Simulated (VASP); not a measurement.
Consider the following.

```
SnTe
1.0
    0.00000     3.24969     3.14889
    3.23232     0.00000     3.14889
    3.23232     3.24969     0.00000
Sn Te
1 1
Cartesian
  0.00000   0.00000   0.00000
  3.31154   3.24969   3.14889
```

Computed with PBE GGA, VASP's PBE PAW potentials (set 64) (plane waves; VASP). Numerical set-up: 400 eV cut-off, 7×7×7 Γ-centred mesh, Gaussian smearing of 0.050 eV, potentials Sn_d Te.

Q: Estimate the energy per atom (σ→0).

A: 
```yaml
energy per atom (σ→0): -3.778 eV/atom
```

The absolute energy has meaning only against runs of the same code, potentials and settings.

The compound is SnTe in the rock salt structure, which distorts at low temperature. The cell was not relaxed at this level, atoms are displaced from their ideal sites.
